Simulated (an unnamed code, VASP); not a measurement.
**BPF2: VASP beside the unnamed code**

```
CELL_PARAMETERS angstrom
3.44355 0.00000 0.00000
-1.72177 2.84019 0.00000
0.00000 0.00000 32.00000
ATOMIC_POSITIONS crystal
B 0.33333 0.66667 0.50972
P 0.66667 0.33333 0.49011
F 0.33333 0.66667 0.55303
F 0.66667 0.33333 0.43995
```

Change from the starting cell: strain along x +0.050, atoms relaxed.

Alike in both runs: task relaxation of the atoms; functional PBE; dispersion D3(BJ); k mesh 9 × 9 × 1; occupations gaussian, width 0.02 eV; no spin polarisation.

```csv
,VASP,unnamed code
version,VASP 6.6.1,unnamed code
potentials or method,"VASP PAW PBE potentials, release 64 (B, P, F)","scalar-relativistic, plane waves, PAW"
plane-wave cutoff (eV),520,420
valence electrons in the cell,22,22
```

The unnamed code gave:

```
gap on the k mesh at the Fermi level, each at its own relaxed structure (eV) : 0.92
```

Task: Estimate VASP's values.

Result: gap on the k mesh at the Fermi level, each at its own relaxed structure (eV): 0.91.

The unnamed code warned: «stress_scf_threshold_loose».
